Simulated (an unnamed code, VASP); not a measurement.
# InAs in two plane-wave programs

One calculation is typed for both programs; each brings its own data sets. How far apart do they land? Of the first pair: The structure shown is the start of the unnamed-code relaxation below; VASP solves that cell, so the two are compared at the walk's first step.

Main program and level: unnamed code; plane waves, with VASP 6.6.1 beside it; PBE.

### Step 1. The starting structure

The cell holds 2 atoms: 1 In and 1 As. Its edges and angles: a = 4.360 Å, b = 4.360 Å, c = 25.000 Å, α = 90.0°, β = 90.0°, γ = 120.0°. Vacuum lies along c. The height across the vacuum is the one that the program set for its solve, not the one typed.

### Step 2. The unnamed code: relaxation, PBE

The unnamed code runs on its PAW soft_1 files.

The two programs are compared at the cell with which this relaxation starts, whose forces are those of its first step.

input.yaml

```yaml
crystal:
  lattice:
    - [4.36, 0.0, 0.0]
    - [-2.18, 3.77587, 0.0]
    - [0.0, 0.0, 20.0]
  atoms:
    - { symbol: In, position: [0.333333, 0.666667, 0.515] }
    - { symbol: As, position: [0.666667, 0.333333, 0.485] }
  periodic: [true, true, false]
kpoints:
  mp_grid: { grid: [9, 9, 1] }
hamiltonian:
  xc: pbe
  pseudopotentials: { kind: paw, paw: { folder: soft_1 } }
scf:
  occupations: { method: gaussian, width: 0.02 }
output:
  forces: true
  stress: true
  eigenvalues: true
  write_density: true
  write_potential: true
  elf: true
  volumetric_format: npy
relax:
  adjacent_minimum: "off"
  f_tol: 0.005
  max_steps: 80
  cell: { stress_2d_tol: 0.02 }
```

Command:

```
dft run input.yaml --threads 8 --pin off --max-ram 16384MiB --backend cpu --events-out ev --progress --plain --runs-dir out
```

Numbers of over 12 decimals in the logs are rounded to 6 here.

The program printed:

```text
Warning: crystal.periodic: the lattice vector that does not repeat stood 0.000° off the slab's normal, 20.000 Å along it as the deck builds it. The run solves the slab on a vector along the normal, 25.000 Å long, with every atom where it was (on the deck's vector they left 19.40 Å outside them, and the widest stretch free of ions among them is 0.60 Å). A fractional position that the run reports is one of the run's ce [...]
Warning: the atoms were moved onto the symmetric positions of the space group found under crystal.symmetry.tolerance 1.0e-5 (fractional; no operation is sought that the atoms, as they stand in a round, miss by more than twice it, and no atom is moved by as much as it), and the run uses the moved positions. Before a round's move an operation carried an atom to 4.36e-6 Å from where it should land, the largest such dist [...]
[...]
iter 10 did not close the SCF: its close was put off until two iterations running show no level that it waits for move by more than its bar (scf_convergence_deferred on its scf_iter line)
SCF iter  10: F=-10453.736761 eV  HF=-10453.736761 eV  |F-HF|=6.13e-10  |Δ(HF+E_count)|=   4.93e-9  Δρ=3.65e-7  dr2=4.79e-10  ethr=1.13e-11  ⟨swp⟩=7.2  Hψ=1372  notcnv=0
SCF iter  11: F=-10453.736761 eV  HF=-10453.736761 eV  |F-HF|=6.91e-11  |Δ(HF+E_count)|=  8.06e-10  Δρ=9.39e-8  dr2=8.84e-11  ethr=1.71e-12  ⟨swp⟩=6.7  Hψ=1375  notcnv=0
SCF 1 converged in 11 iterations: F = -10453.736761 eV  dr2 = 8.84e-11
  greatest PAW one-centre occupation: 0.999 electrons in one spin orbital (limit 2), on the As atom at site 1 (counted from 0), in its partial waves of l = 2
relax step   1: F+E_penalty+E_count = -10453.73676148 eV  Δ(F+E_penalty+E_count) = +0.000e0 eV  max|allowed force component| = 1.260e-1 eV/Å  Δτ_max = 0.0000 Å  P = +0.182 N/m  Ω = 411.570 Å³  fix = [c, alpha, beta]  reactions: c +0.000 N/m  (11 SCF iters, dr2 threshold 1.00e-7 eV, accepted)
[...]
relax step   2: F+E_penalty+E_count = -10453.74013665 eV  Δ(F+E_penalty+E_count) = -3.375e-3 eV  max|allowed force component| = 3.845e-2 eV/Å  Δτ_max = 0.0367 Å  P = -0.018 N/m  Ω = 411.273 Å³  energy of the carried Pulay correction = +6.153e-6 eV  fix = [c, alpha, beta]  reactions: c -0.000 N/m  (6 SCF iters, dr2 threshold 2.00e-7 eV, accepted)
[...]
relax step   3: F+E_penalty+E_count = -10453.74044165 eV  Δ(F+E_penalty+E_count) = -3.050e-4 eV  max|allowed force component| = 3.439e-3 eV/Å  Δτ_max = 0.0091 Å  P = +0.012 N/m  Ω = 411.638 Å³  energy of the carried Pulay correction = -1.411e-6 eV  fix = [c, alpha, beta]  reactions: c +0.000 N/m  (5 SCF iters, dr2 threshold 9.24e-8 eV, accepted)
[...]
relax step   4: F+E_penalty+E_count = -10453.74044222 eV  Δ(F+E_penalty+E_count) = -5.636e-7 eV  max|allowed force component| = 3.365e-3 eV/Å  Δτ_max = 0.0000 Å  P = +0.011 N/m  Ω = 411.638 Å³  fix = [c, alpha, beta]  reactions: c +0.000 N/m  stress off target by 1.15e-2 N/m on what of the cell is left free  SCF on the basis re-selected at this cell (its energy is not comparable with the rows above)  (6 SCF iters)
basis re-selected at this cell: Δ(F+E_penalty+E_count) = -5.636e-7 eV, ΔP = -0.000 N/m vs the last step (what re-selecting the basis moved, of the pressure what is left beyond the Pulay correction that the steps carried, after the strain that the cell walked since its last selection, with what the two solves' SCF thresholds leave and, on support functions, any second-order correction that the steps lacked; it is no m [...]
SCF converged after 6 iterations
Free energy (F): -10453.740442 eV
Harris-Foulkes:  -10453.740442 eV  (|F-HF|=3.64e-11)
Internal energy: -10453.740442 eV  (E = F + TS)
E sigma→0 (E₀):  -10453.740442 eV
Fermi energy:    -4.644206 eV
--- Per-component energies (eV) ---
  E_band       = -655.766935
  E_kinetic    = 313.534470
  E_local      = -27311.407915  (includes V_loc(G=0)·N_el)
  E_nonlocal   = -66.465949
  E_hartree    = 13478.988596
  E_xc         = -212.018891
  E_vxc        = -161.151698  (∫ρ·V_xc dr)
  E_paw        = -6221.946369  (= ΣΔE_a)
  E_vpaw       = -388.253148  (= ΣTr[D̂ρ^β])
  E_aug_tail   = 0.000147  (compensation charges beyond the density's cutoff)
  E_ewald      = 9565.575470
  E_smearing   = -0.000000  (= −TS)
  E_closure    = -0.000000  (closes the sum)
  Σ components = -10453.740442   (vs F -10453.740442, Δ=0.00e0)
--- Forces (eV/Å), atoms counted from 1 ---
  atom   1  In     0.00000000    -0.00000000     0.00336475
  atom   2  As     0.00000000     0.00000000    -0.00336487
  max |Σ_I F_I| component: 1.21e-7 eV/Å
--- 2D stress c σ (N/m, compression-positive) ---
        0.011496       0.000000       0.000000
        0.000000       0.011496      -0.000000
        0.000000      -0.000000       0.000000
  P = ½ c Tr σ = 0.0115 N/m
--- Band table (eV; the first three rows and the last of 12) ---
  k-point 0: bands = ["-39.4718", "-39.4718", "-39.4362", "-39.4362", "-39.4296", "-19.0895", "-18.9834", "-18.9834", "-18.9033", "-18.9033", "-15.3744", "-7.2609", "-5.0486", "-5.0486", "-4.2496", "-1.7943 (-1.7944°)", "-0.2458", "-0.0642"]
  k-point 1: bands = ["-39.4718", "-39.4718", "-39.4362", "-39.4362", "-39.4295", "-19.0876", "-18.9875", "-18.9807", "-18.9051", "-18.9000", "-15.2826", "-7.4070", "-5.8792", "-5.2365", "-3.3645", "-1.6800 (-1.6800°)", "-0.3397", "-0.1140"]
  k-point 2: bands = ["-39.4719", "-39.4717", "-39.4363", "-39.4362", "-39.4295", "-19.0862", "-18.9944", "-18.9754", "-18.9094", "-18.8901", "-15.0250", "-8.1999", "-6.1619", "-5.6391", "-2.8154", "-1.6670 (-1.6670°)", "-0.2312", "0.2615"]
  k-point 11: bands = ["-39.4719", "-39.4718", "-39.4363", "-39.4362", "-39.4293", "-19.0870", "-18.9963", "-18.9741", "-18.9129", "-18.8732", "-14.1605", "-10.0072", "-7.5610", "-5.0392", "-3.2191", "0.0919", "0.6092", "1.1705"]
  ° read free of the cell's end (the report's vacuum.weakly_bound_levels)
--- Relaxed structure (3 steps of the walk, 3 accepted, 1 SCFs on fresh bases) ---
  F+E_penalty+E_count = -10453.74044222 eV   max|allowed force component| = 3.365e-3 eV/Å   (the final SCF, on the basis selected at the relaxed cell)
  cell:  # Å, volume = 411.6379 Å³
    - [4.360360, 0.0, 0]
    - [-2.180180, 3.776183, 0]
    - [0, 0, 25.0]
  atoms:
    - { symbol: In, position: [0.333333, 0.666667, 0.413104] }
    - { symbol: As, position: [0.666667, 0.333333, 0.386896] }
```

Run time: 4.3 s. Hardware: 8 threads of Intel Xeon Platinum 8581C at 2.30GHz (Emerald Rapids), shared host; peak memory 0.93 GiB.

The column dr2 measures how far the density is from self-consistency, as an energy; F and HF (Harris–Foulkes) agree once it is small.

### Step 3. VASP: single point, PBE, start cell, pair 1

The same cell, functional, mesh and smearing now go to VASP, with its own data sets.

Lines of VASP's logs that name or quote its potential files are left out.

INCAR

```
SYSTEM = InAs
PREC = Accurate
ENCUT = 400
EDIFF = 1E-06
NELM = 120
ISMEAR = 0
SIGMA = 0.02
LREAL = .FALSE.
ALGO = Normal
GGA = PE
NBANDS = 15
LORBIT = 11
LWAVE = .FALSE.
LCHARG = .FALSE.
ISIF = 2
LDIPOL = .TRUE.
IDIPOL = 3
DIPOL = 0.5 0.5 0.4
LVHAR = .TRUE.
LASPH = .TRUE.
GGA_COMPAT = .FALSE.
EFERMI = MIDGAP
NELMDL = -8
KPAR = 2
```

POSCAR

```
InAs
1.0
    4.3600000000      0.0000000000      0.0000000000
   -2.1800000000      3.7758700000      0.0000000000
    0.0000000000      0.0000000000     25.0000000000
In As
1 1
Direct
    0.3333333775      0.6666667549      0.4120000000
    0.6666666225      0.3333332451      0.3880000000
```

KPOINTS

```
Automatic mesh
0
Gamma
9 9 1
0 0 0
```

PAW data sets: In_d and As (PBE family, release 64).

Command:

```
mpirun -np 2 vasp_std
```

The program printed:

```text
[banner, memory and clock lines left out]
running    2 mpi-ranks, on    1 nodes
 distrk:  each k-point on    1 cores,    2 groups
 distr:  one band on    1 cores,    1 groups

 POSCAR found type information on POSCAR InAs
 POSCAR found :  2 types and       2 ions
 LDA part: xc-table for (Slater+PW92), standard interpolation
 POSCAR, INCAR and KPOINTS ok, starting setup
 FFT: planning ... GRIDC
 FFT: planning ... GRID_SOFT
 FFT: planning ... GRID
 WAVECAR not read
 entering main loop
       N       E                     dE             d eps       ncg     rms          rms(c)
DAV:   1     0.917805235430E+02    0.91781E+02   -0.58615E+03   448   0.663E+02
DAV:   2     0.154779606844E+01   -0.90233E+02   -0.86971E+02   423   0.200E+02
DAV:   3    -0.705442749717E+01   -0.86022E+01   -0.85531E+01   444   0.666E+01
DAV:   4    -0.735445806164E+01   -0.30003E+00   -0.29950E+00   486   0.163E+01
DAV:   5    -0.736614352972E+01   -0.11685E-01   -0.11685E-01   564   0.251E+00
DAV:   6    -0.736646388760E+01   -0.32036E-03   -0.32035E-03   525   0.257E-01
DAV:   7    -0.736646677441E+01   -0.28868E-05   -0.28867E-05   544   0.278E-02
DAV:   8    -0.736646683918E+01   -0.64762E-07   -0.64771E-07   399   0.403E-03    0.423E+00
DAV:   9    -0.695156254919E+01    0.41490E+00   -0.91344E-01   543   0.118E+01    0.232E+00
DAV:  10    -0.692012093403E+01    0.31442E-01   -0.25407E-01   493   0.320E+00    0.656E-01
DAV:  11    -0.691513289818E+01    0.49880E-02   -0.24005E-02   493   0.153E+00    0.309E-01
DAV:  12    -0.691346613101E+01    0.16668E-02   -0.37366E-03   500   0.401E-01    0.133E-01
DAV:  13    -0.691272286974E+01    0.74326E-03   -0.83193E-04   500   0.185E-01    0.767E-02
DAV:  14    -0.691215841171E+01    0.56446E-03   -0.68428E-04   465   0.133E-01    0.420E-02
DAV:  15    -0.691231777700E+01   -0.15937E-03   -0.25820E-05   458   0.306E-02    0.209E-02
DAV:  16    -0.691258065288E+01   -0.26288E-03   -0.27650E-04   430   0.510E-02    0.176E-02
DAV:  17    -0.691275464773E+01   -0.17399E-03   -0.38198E-05   423   0.263E-02    0.970E-03
DAV:  18    -0.691288533110E+01   -0.13068E-03   -0.75939E-06   437   0.131E-02    0.443E-03
DAV:  19    -0.691299195010E+01   -0.10662E-03   -0.72292E-06   353   0.862E-03    0.334E-03
DAV:  20    -0.691308602411E+01   -0.94074E-04   -0.47371E-06   359   0.759E-03    0.239E-03
DAV:  21    -0.691314376818E+01   -0.57744E-04   -0.39218E-06   345   0.469E-03    0.988E-04
DAV:  22    -0.691315741065E+01   -0.13642E-04   -0.45786E-07   372   0.211E-03    0.746E-04
DAV:  23    -0.691316625465E+01   -0.88440E-05   -0.43241E-07   345   0.182E-03    0.228E-04
DAV:  24    -0.691316691702E+01   -0.66237E-06   -0.93430E-09   376   0.576E-04
   1 F= -.69131669E+01 E0= -.69131669E+01  d E =-.351645-115
```

Parts of OUTCAR (step 3):

```text
ion  position               nearest neighbor table
   1  0.333  0.667  0.412-   2 2.59   2 2.59   2 2.59
   2  0.667  0.333  0.388-   1 2.59   1 2.59   1 2.59

  LATTYP: Found a hexagonal cell.
 ALAT       =     4.3600000000
 C/A-ratio  =     5.7339449541

 Subroutine GETGRP returns: Found  6 space group operations
 (whereof  6 operations were pure point group operations)

The static configuration has the point symmetry C_3v.

 Found     12 irreducible k-points:

   k-points           NKPTS =     12   k-points in BZ     NKDIM =     12   number of bands    NBANDS=     15

   dimension x,y,z NGX =    28 NGY =   28 NGZ =  168
   dimension x,y,z NGXF=    56 NGYF=   56 NGZF=  336

   ENCUT  =  400.0 eV  29.40 Ry    5.42 a.u.   7.11  7.11 40.77*2*pi/ulx,y,z

   NELECT =      18.0000    total number of electrons

 k-points in reciprocal lattice and weights: Automatic mesh
   0.00000000  0.00000000  0.00000000       0.012
   0.11111111 -0.00000000  0.00000000       0.074
   0.22222222 -0.00000000  0.00000000       0.074
   0.33333333 -0.00000000  0.00000000       0.074
   0.44444444 -0.00000000  0.00000000       0.074
   0.11111111  0.11111111  0.00000000       0.074
   0.22222222  0.11111111  0.00000000       0.148
   0.33333333  0.11111111  0.00000000       0.148
   0.44444444  0.11111111  0.00000000       0.074
   0.22222222  0.22222222  0.00000000       0.074
   0.33333333  0.22222222  0.00000000       0.148
   0.33333333  0.33333333  0.00000000       0.025

 dipolmoment           0.000000      0.000000     -0.077924 electrons x Angstroem

 average (electrostatic) potential at core
       1-104.5855       2 -57.4164

 E-fermi :  -3.4910

 k-point     1 :       0.0000    0.0000    0.0000
  band No.  band energies     occupation
    ...
      5     -17.7561      2.00000
      6     -14.2240      2.00000
      7      -5.9772      2.00000
      8      -3.9160      2.00000
      9      -3.9160      2.00000
     10      -3.1697      0.00000
     11      -0.4797      0.00000
     12       0.9133      0.00000
     13       1.0930      0.00000
     14       1.0930      0.00000
    ...

 k-point     2 :       0.1111   -0.0000    0.0000
  band No.  band energies     occupation
    ...
      5     -17.7529      2.00000
      6     -14.1321      2.00000
      7      -6.1419      2.00000
      8      -4.7637      2.00000
      9      -4.1077      2.00000
     10      -2.2328      0.00000
     11      -0.3807      0.00000
     12       0.8426      0.00000
     13       1.0432      0.00000
     14       1.3839      0.00000
    ...

 k-point     3 :       0.2222   -0.0000    0.0000
  band No.  band energies     occupation
    ...
      5     -17.7431      2.00000
      6     -13.8735      2.00000
      7      -7.0208      2.00000
      8      -4.9741      2.00000
      9      -4.5178      2.00000
     10      -1.6329      0.00000
     11      -0.4087      0.00000
     12       0.9888      0.00000
     13       1.4203      0.00000
     14       1.7254      0.00000
    ...

  Total        0.1937279      0.1937279      0.0565266      0.0000000      0.0000000     -0.0000000
  in kB        0.7541527      0.7541524      0.2200491      0.0000000      0.0000000     -0.0000000
  external PRESSURE =       0.5761181 kB  Pullay stress =       0.0000000 kB

  energy-cutoff  :      400.00
  volume of cell :      411.57
      direct lattice vectors                 reciprocal lattice vectors
     4.360000000  0.000000000  0.000000000     0.229357798  0.132419813  0.000000000
    -2.180000000  3.775870000  0.000000000     0.000000000  0.264839626  0.000000000
     0.000000000  0.000000000 25.000000000     0.000000000  0.000000000  0.040000000

 POSITION                                       TOTAL-FORCE (eV/Angst)
 -----------------------------------------------------------------------------------
      0.00000      2.51725     10.30000        -0.000000     -0.000000      0.128103
      2.18000      1.25862      9.70000         0.000000      0.000000     -0.128103
 -----------------------------------------------------------------------------------
    total drift:                               -0.000001     -0.000099     -0.000322

  FREE ENERGIE OF THE ION-ELECTRON SYSTEM (eV)
  ---------------------------------------------------
  free  energy   TOTEN  =        -6.9131669170 eV

  energy  without entropy=       -6.9131669170  energy(sigma->0) =       -6.91316692

 vacuum level on the upper side and lower side of the slab         0.792         1.649

 total charge
# of ion       s       p       d       tot
------------------------------------------
    1        0.901   0.636   9.870  11.407
    2        1.243   1.497   0.018   2.758
--------------------------------------------------
tot          2.144   2.133   9.888  14.165

[... 3 further parts left out ...]
```

The run ends at a pressure of 0.06 GPa, with forces up to 0.13 eV/Å.

### Step 4. Side by side

Known differences besides the potentials themselves: the unnamed code cuts the interaction across the vacuum, VASP repeats the sheet with a dipole correction (LDIPOL); the data sets hold 28 valence electrons in the unnamed code (on its PAW soft_1 files) and 18 in VASP; the unnamed code takes its cutoff from its data sets, VASP runs at 400 eV. Total energies have different zeros and are not compared.

Forces (eV/Å; atoms numbered as in POSCAR):

```csv
atom,"unnamed code x, y, z","VASP x, y, z"
In1,"0.000, 0.000, 0.126","0.000, 0.000, 0.128"
As2,"0.000, 0.000, -0.126","0.000, 0.000, -0.128"
```

The forces differ by 1.2 meV/Å r.m.s., which is 1.6 % of the r.m.s. force of 0.074 eV/Å (both taken over all components). Where the cell holds vacuum, a pressure given here is an average over it and none of the material.

### Step 5. The unnamed code: relaxation, PBE

This run makes the geometry at which the two programs are then compared.

The structure compared here is the end of the unnamed-code relaxation.

This is the run of step 2 again, met here at its other cell.

### Step 6. VASP: single point, PBE, relaxed cell, pair 2

The same cell, functional, mesh and smearing now go to VASP, with its own data sets.

INCAR is that of step 3.

POSCAR

```
InAs
1.0
    4.3603600456      0.0000000000      0.0000000000
   -2.1801800228      3.7761825691      0.0000000000
    0.0000000000      0.0000000000     25.0000000000
In As
1 1
Direct
    0.3333333333      0.6666666667      0.4131041038
    0.6666666667      0.3333333333      0.3868958962
```

KPOINTS is that of step 3.

Command:

```
mpirun -np 2 vasp_std
```

The program printed:

```text
[... set-up lines as in an earlier step ...]
 entering main loop
       N       E                     dE             d eps       ncg     rms          rms(c)
DAV:   1     0.901994288853E+02    0.90199E+02   -0.59003E+03   456   0.662E+02
DAV:   2     0.839046418558E+00   -0.89360E+02   -0.88293E+02   430   0.202E+02
DAV:   3    -0.709846886818E+01   -0.79375E+01   -0.78944E+01   451   0.646E+01
DAV:   4    -0.735814762899E+01   -0.25968E+00   -0.25927E+00   474   0.151E+01
[...]
DAV:  22    -0.691698833947E+01   -0.15685E-04   -0.54345E-07   358   0.231E-03    0.745E-04
DAV:  23    -0.691699809880E+01   -0.97593E-05   -0.46154E-07   324   0.184E-03    0.271E-04
DAV:  24    -0.691699907009E+01   -0.97129E-06   -0.17240E-08   369   0.540E-04
   1 F= -.69169991E+01 E0= -.69169991E+01  d E =-.191484-168
```

Parts of OUTCAR (step 6):

```text
  Total        0.0180971      0.0180971     -0.0145074      0.0000000      0.0000000      0.0000000
  in kB        0.0704374      0.0704374     -0.0564657      0.0000000      0.0000000      0.0000000
  external PRESSURE =       0.0281363 kB  Pullay stress =       0.0000000 kB

 POSITION                                       TOTAL-FORCE (eV/Angst)
 -----------------------------------------------------------------------------------
     -0.00000      2.51746     10.32760         0.000000     -0.000000      0.006806
      2.18018      1.25873      9.67240        -0.000000      0.000000     -0.006806
 -----------------------------------------------------------------------------------
    total drift:                               -0.000001      0.000000      0.000670

  FREE ENERGIE OF THE ION-ELECTRON SYSTEM (eV)
  ---------------------------------------------------
  free  energy   TOTEN  =        -6.9169990701 eV

  energy  without entropy=       -6.9169990701  energy(sigma->0) =       -6.91699907

[... 1 part as in an earlier step ...]

[... 2 further parts left out ...]
[key lines of the parts left out:]
E-fermi :  -3.4324
```

The run ends at a pressure of 0.00 GPa, with forces up to 0.0068 eV/Å.

[end of part 1 of 2]

[Lines on the potential files, build, host, timing and source positions are cut from VASP's logs without a mark.]

[Logs are printed without paths, hosts, clocks, repeated set-up lines and the standing remarks that a program may print on its own settings, such as how far it seeks lower states.]

[Hosts, paths, dates, database ids (printed as entryN), source tags and the programs' standing remarks are cut or masked in the printed files.]

[VASP runs that did not converge can be left out without a line of their own.]
